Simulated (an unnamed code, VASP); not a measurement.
# Cross-check of TaSi between VASP and the unnamed code

One calculation is typed for both programs; each brings its own data sets. How far apart do they land? The cell is generated by rule, not measured, and may not be a known phase. The cell is taken from a series of runs on this material, whose earlier steps may have relaxed, scaled, displaced or heated it; both programs get it as it stands.

Calculated with the unnamed code; plane waves, with VASP 6.6.1 beside it; PBE.

The structure was built from a prototype and need not be the compound's stable phase.

**1. Starting point**

The structure is cubic, space group Pm-3m (No. 221). Conventional cell: a = 3.153 Å, b = 3.153 Å, c = 3.153 Å, α = 90.00°, β = 90.00°, γ = 90.00°. Si has 8 Ta at 2.73 Å nearest. Nearest to Ta lie 8 Si at 2.73 Å. Farther neighbours are not listed.

**2. The unnamed code: relaxation of cell and atoms, PBE**

Unnamed-code runs on norm-conserving files, of PseudoDojo where its log says so.

The relaxed volume is the usual yardstick between codes: in a stiff, nearly cubic crystal its relative difference is about their pressure difference at one cell divided by the bulk modulus.

The input, input.yaml:

```yaml
crystal:
  lattice:
    - [3.15315884, 0.0, 0.0]
    - [0.0, 3.15315884, 0.0]
    - [0.0, 0.0, 3.15315884]
  atoms:
    - { symbol: Si, position: [0.0, 0.0, 0.0] }
    - { symbol: Ta, position: [0.5, 0.5, 0.5] }
kpoints:
  mp_grid: { grid: [10, 10, 10] }
hamiltonian:
  xc: pbe
  pseudopotentials: { kind: nc, accuracy: standard }
scf:
  occupations: { method: gaussian, width: 0.1 }
output:
  forces: true
  stress: true
  eigenvalues: true
basis:
  ecutwfc: 680.285
relax:
  adjacent_minimum: "off"
  f_tol: 0.003
  max_steps: 80
  cell: { stress_tol: 0.03 }
```

On the command line:

```sh
> dft run input.yaml --threads 4 --pin off --max-ram 8192MiB --backend cpu --events-out ev --progress --plain --runs-dir out
```

Numbers of over 12 decimals in the logs are rounded to 6 here.

What it wrote:

```text
Warning: basis.ecutwfc = 680.285 eV is below the records' recommended 789.130201 eV, and the density's cutoff is lower with it unless basis.ecutrho_ratio is high enough to keep the records' density cutoff: compare with a run at a higher cutoff
Engine: dft, aarch64-unknown-linux-gnu
Pseudopotentials: kind: nc
Pseudopotential: Si, nc, valence charge 4, recommended cutoff 489.804952 eV (normal), Si.nc.paw (PseudoDojo's, or run here from an input of PseudoDojo's; its table is named by hamiltonian.pseudopotentials.accuracy)
Pseudopotential: Ta, nc, valence charge 13, recommended cutoff 789.130201 eV (normal), Ta.nc.paw (PseudoDojo's, or run here from an input of PseudoDojo's; its table is named by hamiltonian.pseudopotentials.accuracy)
Functional definition: PBE
  parameter kappa = 0.804
  parameter beta = 0.066725
  exchange = pbe_x(kappa = kappa, mu = beta*pi^2/3)
  correlation = pbe_c(beta = beta)
Crystal: 2 atoms, lattice volume = 31.350 Å³
Basis set: ecut = 680.285 eV, 1237 PW (Γ), exchange–correlation on 54×54×54 points (8 copies of the dense FFT grid, shifted against one another)
Bands: 13, of which v1, the nominal top of the filled ones, is band 9 counted from 1 (8 counted from 0)
Symmetry: 48 space group operations
Space group: Pm-3m (ITA 221), of the structure as read, at distance tolerance 3.2e-5 Å
k-points: 56 of 1000
Non-local potential: Si, projectors of the file, l = 0: 2, l = 1: 2, l = 2: 2
Non-local potential: Ta, projectors of the file, l = 0: 2, l = 1: 2, l = 2: 2, l = 3: 2
Initial density: superposition of atomic densities (chi_scale 0.1, normalization cell, long waves kept (reshape's long-wave potential 0.00 eV rms))
Initial wavefunctions: pseudopotential atomic-orbital guess
Functional: x = pbe(κ = 0.804, μ = 0.219515), c = pbe(β = 0.066725)
SCF iter   1: F=—  HF=-1886.943395 eV  |F-HF|=—  |Δ(HF+E_count)|=         —  Δρ=2.91e-2  dr2=2.84e-1  ethr=3.10e-3  ⟨swp⟩=5.9  Hψ=4496  notcnv=0
preconditioner: auto → none  [metal: Δε(μ)=0.073 eV  Ē_g=7.825 eV  σ=0.100 eV  W_gap=0.39  n_scr=6 (ndim 8)  ℏωp=19.9 eV  f_vac=0.000  D(μ)=2.23/eV (n_scr^D=26)  sad-step TF]
SCF iter   2: F=—  HF=-1886.881985 eV  |F-HF|=—  |Δ(HF+E_count)|=   6.14e-2  Δρ=1.70e-2  dr2=8.45e-2  ethr=1.67e-3  ⟨swp⟩=2.0  Hψ=1384  notcnv=0  defer=17
SCF iter   3: F=—  HF=-1886.861047 eV  |F-HF|=—  |Δ(HF+E_count)|=   2.09e-2  Δρ=5.91e-3  dr2=2.26e-2  ethr=4.97e-4  ⟨swp⟩=2.8  Hψ=1230  notcnv=0  defer=17
SCF iter   4: F=—  HF=-1886.854778 eV  |F-HF|=—  |Δ(HF+E_count)|=   6.27e-3  Δρ=5.90e-4  dr2=3.97e-5  ethr=1.33e-4  ⟨swp⟩=2.3  Hψ=958  notcnv=0  defer=17
SCF iter   5: F=—  HF=-1886.854780 eV  |F-HF|=—  |Δ(HF+E_count)|=   1.84e-6  Δρ=2.21e-4  dr2=3.23e-6  ethr=2.34e-7  ⟨swp⟩=2.2  Hψ=1207  notcnv=0  defer=17
SCF iter   6: F=—  HF=-1886.854782 eV  |F-HF|=—  |Δ(HF+E_count)|=   1.34e-6  Δρ=2.91e-5  dr2=1.10e-7  ethr=1.90e-8  ⟨swp⟩=2.6  Hψ=1174  notcnv=0  defer=17
SCF iter   7: F=-1886.854782 eV  HF=-1886.854782 eV  |F-HF|=7.24e-9  |Δ(HF+E_count)|=   3.83e-8  Δρ=1.01e-5  dr2=1.17e-8  ethr=5.88e-10  ⟨swp⟩=7.6  Hψ=3783  notcnv=0
SCF 1 converged in 7 iterations: F = -1886.854782 eV  dr2 = 1.17e-8
relax step   1: F+E_penalty+E_count = -1886.85478162 eV  Δ(F+E_penalty+E_count) = +0.000e0 eV  max|allowed force component| = 3.006e-29 eV/Å  Δτ_max = 0.0000 Å  P = +0.052 GPa  Ω = 31.350 Å³  (7 SCF iters, dr2 threshold 1.00e-7 eV, accepted)
[...]
relax step   2: F+E_penalty+E_count = -1886.85474101 eV  Δ(F+E_penalty+E_count) = +4.060e-5 eV  max|allowed force component| = 1.422e-29 eV/Å  Δτ_max = 0.0000 Å  P = -0.061 GPa  Ω = 31.369 Å³  energy of the carried Pulay correction = -4.005e-5 eV  (3 SCF iters, dr2 threshold 6.83e-9 eV, rejected (line search))
[...]
relax step   3: F+E_penalty+E_count = -1886.85476466 eV  Δ(F+E_penalty+E_count) = +1.695e-5 eV  max|allowed force component| = 4.273e-30 eV/Å  Δτ_max = 0.0000 Å  P = -0.000 GPa  Ω = 31.359 Å³  energy of the carried Pulay correction = -1.841e-5 eV  (4 SCF iters, accepted)
[...]
relax step   4: F+E_penalty+E_count = -1886.85478635 eV  Δ(F+E_penalty+E_count) = -2.169e-5 eV  max|allowed force component| = 3.172e-30 eV/Å  Δτ_max = 0.0000 Å  P = +0.001 GPa  Ω = 31.359 Å³  stress off target by 1.06e-3 GPa  SCF on the basis re-selected at this cell (its energy is not comparable with the rows above)  (4 SCF iters)
basis re-selected at this cell: Δ(F+E_penalty+E_count) = -2.169e-5 eV, ΔP = +0.001 GPa vs the last step (what re-selecting the basis moved, of the pressure what is left beyond the Pulay correction that the steps carried, after the strain that the cell walked since its last selection, with what the two solves' SCF thresholds leave and, on support functions, any second-order correction that the steps lacked; it is no m [...]
SCF converged after 4 iterations
Free energy (F): -1886.854786 eV
Harris-Foulkes:  -1886.854786 eV  (|F-HF|=4.55e-13)
Internal energy: -1886.843705 eV  (E = F + TS)
E sigma→0 (E₀):  -1886.849245 eV
Entropy (-TS):   -0.011082 eV (-5.541 meV/atom)
Fermi energy:    15.714177 eV
--- Per-component energies (eV) ---
  E_band       = -108.774556
  E_kinetic    = 510.958383
  E_local      = -970.408960  (includes V_loc(G=0)·N_el)
  E_nonlocal   = 141.448074
  E_hartree    = 266.321398
  E_xc         = -446.318376
  E_vxc        = -323.414871  (∫ρ·V_xc dr)
  E_ewald      = -1388.844223
  E_smearing   = -0.011082  (= −TS)
  E_closure    = 0.000000  (closes the sum)
  Σ components = -1886.854786   (vs F -1886.854786, Δ=0.00e0)
--- Forces (eV/Å), atoms counted from 1 ---
  atom   1  Si     0.00000000     0.00000000    -0.00000000
  atom   2  Ta     0.00000000     0.00000000     0.00000000
  max |Σ_I F_I| component: 6.41e-30 eV/Å
--- Stress (GPa, compression-positive) ---
        0.001062       0.000000      -0.000000
       -0.000000       0.001062       0.000000
       -0.000000       0.000000       0.001062
  P = ⅓ Tr σ = 0.0011 GPa (0.011 kbar)
--- Band table (eV; the first three rows and the last of 56) ---
  k-point 0: bands = [... 5 lower, 12.9740, 12.9740, 17.9761, 17.9761, 17.9761, 18.5218, 18.5218, 18.5218]
  k-point 1: bands = [... 5 lower, 12.8659, 13.0680, 17.0704, 17.0704, 17.6040, 18.5723, 19.5053, 19.5053]
  k-point 2: bands = [... 5 lower, 12.2571, 13.3333, 16.0888, 16.0888, 17.4409, 18.7091, 20.7477, 20.7477]
  k-point 55: bands = [... 5 lower, 10.4410, 10.4410, 11.7471, 19.0223, 19.0223, 19.0223, 21.0010, 21.0010]
--- Relaxed structure (3 steps of the walk, 2 accepted, 1 SCFs on fresh bases) ---
  F+E_penalty+E_count = -1886.85478635 eV   max|allowed force component| = 3.172e-30 eV/Å   (the final SCF, on the basis selected at the relaxed cell)
  cell:  # Å, volume = 31.3589 Å³
    - [3.153458, 0, 0.0]
    - [0, 3.153458, 0]
    - [0.0, 0, 3.153458]
  atoms:
    - { symbol: Si, position: [0, 0, 0] }
    - { symbol: Ta, position: [0.5, 0.5, 0.5] }
```

Wall time 2.6 s (4 threads of Arm Neoverse V2, shared host); peak memory 0.32 GiB.

**3. VASP: relaxation of cell and atoms, PBE**

The same cell, functional, mesh and smearing now go to VASP, with its own data sets.

Lines of VASP's logs that name or quote its potential files are left out.

The input, INCAR:

```
SYSTEM = TaSi
PREC = Accurate
ENCUT = 500
EDIFF = 1E-07
NELM = 120
ISMEAR = 0
SIGMA = 0.1
LREAL = .FALSE.
ALGO = Normal
GGA = PE
NBANDS = 13
LASPH = .TRUE.
LORBIT = 11
LWAVE = .FALSE.
LCHARG = .FALSE.
ISIF = 3
IBRION = 2
NSW = 80
EDIFFG = -0.005
GGA_COMPAT = .FALSE.
NELMIN = 4
```

The input, POSCAR:

```
TaSi
1.0
    3.1531590000      0.0000000000      0.0000000000
    0.0000000000      3.1531590000      0.0000000000
    0.0000000000      0.0000000000      3.1531590000
Si Ta
1 1
Direct
    0.0000000000      0.0000000000      0.0000000000
    0.4999998414      0.4999998414      0.4999998414
```

The input, KPOINTS:

```
Automatic mesh
0
Gamma
10 10 10
0 0 0
```

PAW data sets: Si and Ta_pv (PBE family, release 64).

On the command line:

```sh
> mpirun -np 1 vasp_std
```

What it wrote:

```text
[banner, memory and clock lines left out]
running    1 mpi-ranks, on    1 nodes
 distrk:  each k-point on    1 cores,    1 groups
 distr:  one band on    1 cores,    1 groups

 POSCAR found type information on POSCAR SiTa
 POSCAR found :  2 types and       2 ions
 LDA part: xc-table for (Slater+PW92), standard interpolation
 POSCAR, INCAR and KPOINTS ok, starting setup
 FFT: planning ... GRIDC
 FFT: planning ... GRID_SOFT
 FFT: planning ... GRID
 WAVECAR not read
 entering main loop
       N       E                     dE             d eps       ncg     rms          rms(c)
DAV:   1     0.708072471049E+02    0.70807E+02   -0.76770E+03  1464   0.101E+03
DAV:   2    -0.164135133831E+02   -0.87221E+02   -0.83628E+02  1701   0.265E+02
DAV:   3    -0.182504409719E+02   -0.18369E+01   -0.17963E+01  1826   0.340E+01
DAV:   4    -0.182664651177E+02   -0.16024E-01   -0.16007E-01  1736   0.335E+00
DAV:   5    -0.182666360510E+02   -0.17093E-03   -0.17093E-03  1791   0.346E-01    0.152E+01
DAV:   6    -0.174563198481E+02    0.81032E+00   -0.16234E+00  1671   0.112E+01    0.652E+00
DAV:   7    -0.174077520295E+02    0.48568E-01   -0.11277E-01  1749   0.295E+00    0.267E+00
DAV:   8    -0.173958241019E+02    0.11928E-01   -0.14800E-02  1691   0.806E-01    0.208E-01
DAV:   9    -0.173957689398E+02    0.55162E-04   -0.42058E-04  1721   0.160E-01    0.120E-01
DAV:  10    -0.173957783644E+02   -0.94246E-05   -0.91189E-05  1726   0.104E-01    0.972E-03
DAV:  11    -0.173957722243E+02    0.61401E-05   -0.63148E-06  1686   0.280E-02    0.103E-02
DAV:  12    -0.173957716994E+02    0.52489E-06   -0.19117E-07  1430   0.429E-03    0.439E-04
DAV:  13    -0.173957716701E+02    0.29298E-07   -0.80777E-09   828   0.924E-04
   1 F= -.17395772E+02 E0= -.17390289E+02  d E =-.173958E+02
 curvature:   0.00 expect dE= 0.000E+00 dE for cont linesearch  0.000E+00
 trial: gam= 0.00000 g(F)=  0.000E+00 g(S)=  0.947E-04 ort = 0.000E+00 (trialstep = 0.100E+01)
 search vector abs. value=  0.947E-04
 bond charge predicted
       N       E                     dE             d eps       ncg     rms          rms(c)
DAV:   1    -0.173962381694E+02   -0.46647E-03   -0.14291E-02  1531   0.137E+00    0.198E-01
DAV:   2    -0.173958102682E+02    0.42790E-03   -0.73515E-04  1536   0.283E-01    0.591E-02
DAV:   3    -0.173957518194E+02    0.58449E-04   -0.92334E-05  1736   0.908E-02    0.184E-02
DAV:   4    -0.173957415321E+02    0.10287E-04   -0.22752E-05  1746   0.426E-02    0.882E-03
DAV:   5    -0.173957408987E+02    0.63333E-06   -0.92515E-07  1942   0.934E-03    0.346E-03
DAV:   6    -0.173957406455E+02    0.25329E-06   -0.79497E-08  1021   0.231E-03    0.541E-04
DAV:   7    -0.173957406948E+02   -0.49369E-07   -0.66266E-09   783   0.745E-04
   2 F= -.17395741E+02 E0= -.17390224E+02  d E =0.309753E-04
 trial-energy change:    0.000031  1 .order    0.000027   -0.000095    0.000149
 step:   0.3665(harm=  0.3890)  dis= 0.00000  next Energy=   -17.395789 (dE=-0.172E-04)
 bond charge predicted
       N       E                     dE             d eps       ncg     rms          rms(c)
DAV:   1    -0.173959840012E+02   -0.24336E-03   -0.57235E-03  1536   0.866E-01    0.125E-01
DAV:   2    -0.173958134250E+02    0.17058E-03   -0.29352E-04  1531   0.179E-01    0.375E-02
DAV:   3    -0.173957904969E+02    0.22928E-04   -0.37048E-05  1731   0.577E-02    0.116E-02
DAV:   4    -0.173957876075E+02    0.28893E-05   -0.91183E-06  1736   0.270E-02    0.560E-03
DAV:   5    -0.173957884595E+02   -0.85192E-06   -0.37224E-07  1810   0.593E-03    0.217E-03
DAV:   6    -0.173957886263E+02   -0.16680E-06   -0.30807E-08   773   0.147E-03    0.344E-04
DAV:   7    -0.173957885939E+02    0.32374E-07   -0.26133E-09   758   0.470E-04
   3 F= -.17395789E+02 E0= -.17390293E+02  d E =-.169237E-04
 curvature:  -0.19 expect dE=-0.597E-07 dE for cont linesearch -0.597E-07
 trial: gam=-0.05373 g(F)=  0.365E-49 g(S)=  0.308E-06 ort = 0.540E-05 (trialstep = 0.873E+00)
 search vector abs. value=  0.110E-08
 reached required accuracy - stopping structural energy minimisation
```

OUTCAR, selected parts (step 3):

```text
ion  position               nearest neighbor table
   1  0.000  0.000  0.000-   2 2.73   2 2.73   2 2.73   2 2.73   2 2.73   2 2.73   2 2.73   2 2.73

  LATTYP: Found a simple cubic cell.
 ALAT       =     3.1531590000

 Subroutine GETGRP returns: Found 48 space group operations
 (whereof 48 operations were pure point group operations)

The static configuration has the point symmetry O_h .

 Found     56 irreducible k-points:

   k-points           NKPTS =     56   k-points in BZ     NKDIM =     56   number of bands    NBANDS=     13

   dimension x,y,z NGX =    24 NGY =   24 NGZ =   24
   dimension x,y,z NGXF=    48 NGYF=   48 NGZF=   48

   ENCUT  =  500.0 eV  36.75 Ry    6.06 a.u.   5.75  5.75  5.75*2*pi/ulx,y,z

   NELECT =      15.0000    total number of electrons

 k-points in reciprocal lattice and weights: Automatic mesh
   0.00000000  0.00000000  0.00000000       0.001
   0.10000000  0.00000000  0.00000000       0.006
   0.20000000  0.00000000  0.00000000       0.006
   0.30000000  0.00000000  0.00000000       0.006
   0.40000000  0.00000000  0.00000000       0.006
   0.50000000  0.00000000  0.00000000       0.003
   0.10000000  0.10000000  0.00000000       0.012
   0.20000000  0.10000000  0.00000000       0.024
   0.30000000  0.10000000  0.00000000       0.024
[...]
0.50000000  0.50000000  0.40000000       0.006
   0.50000000  0.50000000  0.50000000       0.001

 average (electrostatic) potential at core
       1 -81.1500       2 -34.5634

 E-fermi :   7.9942

 k-point     1 :       0.0000    0.0000    0.0000
  band No.  band energies     occupation
    ...
      2     -26.0675      2.00000
      3     -26.0675      2.00000
      4      -3.8700      2.00000
      5       5.2529      2.00000
      6       5.2529      2.00000
      7      10.2700      0.00000
      8      10.2700      0.00000
      9      10.2700      0.00000
     10      10.7926      0.00000
     11      10.7926      0.00000
    ...

 k-point     2 :       0.1000    0.0000    0.0000
  band No.  band energies     occupation
    ...
      2     -26.0644      2.00000
      3     -26.0644      2.00000
      4      -3.6849      2.00000
      5       5.1455      2.00000
      6       5.3469      2.00000
      7       9.3538      0.00000
      8       9.3538      0.00000
      9       9.8969      0.00000
     10      10.8429      0.00000
     11      11.7875      0.00000
    ...

 k-point     3 :       0.2000    0.0000    0.0000
  band No.  band energies     occupation
    ...
      2     -26.0563      2.00000
      3     -26.0563      2.00000
      4      -3.1467      2.00000
      5       4.5388      2.00000
      6       5.6120      2.00000
      7       8.3700      0.00000
      8       8.3700      0.00000
      9       9.7312      0.00000
     10      10.9791      0.00000
     11      13.0350      0.00000
    ...

  Total        0.0020615      0.0020615      0.0020615     -0.0000000      0.0000000     -0.0000000
  in kB        0.1052542      0.1052542      0.1052542     -0.0000000      0.0000000     -0.0000000
  external PRESSURE =       0.1052542 kB  Pullay stress =       0.0000000 kB

  energy-cutoff  :      500.00
  volume of cell :       31.38
      direct lattice vectors                 reciprocal lattice vectors
     3.154167516  0.000000000  0.000000000     0.317040866 -0.000000000  0.000000000
     0.000000000  3.154167516  0.000000000    -0.000000000  0.317040866 -0.000000000
    -0.000000000  0.000000000  3.154167516     0.000000000  0.000000000  0.317040866

 POSITION                                       TOTAL-FORCE (eV/Angst)
 -----------------------------------------------------------------------------------
      0.00000      0.00000      0.00000        -0.000000     -0.000000      0.000000
      1.57708      1.57708      1.57708         0.000000      0.000000      0.000000
 -----------------------------------------------------------------------------------
    total drift:                                0.000157      0.000157      0.000157

  FREE ENERGIE OF THE ION-ELECTRON SYSTEM (eV)
  ---------------------------------------------------
  free  energy   TOTEN  =       -17.3957885939 eV

  energy  without entropy=      -17.3847980201  energy(sigma->0) =      -17.39029331

 reached required accuracy - stopping structural energy minimisation

 total charge
# of ion       s       p       d       tot
------------------------------------------
    1        0.760   0.901   0.000   1.661
    2        0.325   6.143   2.431   8.899
--------------------------------------------------
tot          1.084   7.044   2.431  10.559

[... 3 further parts left out ...]
```

**4. Comparison**

Known differences besides the potentials themselves: the data sets hold 17 valence electrons in the unnamed code (on norm-conserving files, of PseudoDojo where its log says so) and 15 in VASP; the cutoff is 680.285 eV in the unnamed code and 500 eV in VASP; the unnamed code adds a Pulay correction to the stress that steers its cell, VASP none; the unnamed code's log warns that its cutoff lies below the recommended one. Total energies have different zeros and are not compared.

Compared:

| quantity | unnamed code | VASP | difference |
| --- | --- | --- | --- |
| volume (Å³) | 31.36 | 31.38 | -0.07 % |
| edge a after relaxation, in the typed setting (Å) | 3.154 | 3.154 | -0.02 % |

**5. What came out**

```yaml
difference_in_volume_relaxation_of_cell_and_atoms_pbe: -0.067 %
```

In words: The difference in volume is -0.067 % (relaxation of cell and atoms, PBE), within the 1.2 % picked in this series as the mark of a large difference, as far as the stopping tolerances let one tell. The data sets hold unlike numbers of valence electrons (17 in the unnamed code and 15 in VASP), so part of the differences may come from the potentials. How closely two codes agree says nothing of how well the functional describes the real material.

[Lines on the potential files, build, host, timing and source positions are cut from VASP's logs without a mark.]

[Logs are printed without paths, hosts, clocks, repeated set-up lines and the standing remarks that a program may print on its own settings, such as how far it seeks lower states.]

[Hosts, paths, dates, database ids (printed as entryN), source tags and the programs' standing remarks are cut or masked in the printed files.]

[VASP runs that did not converge can be left out without a line of their own.]
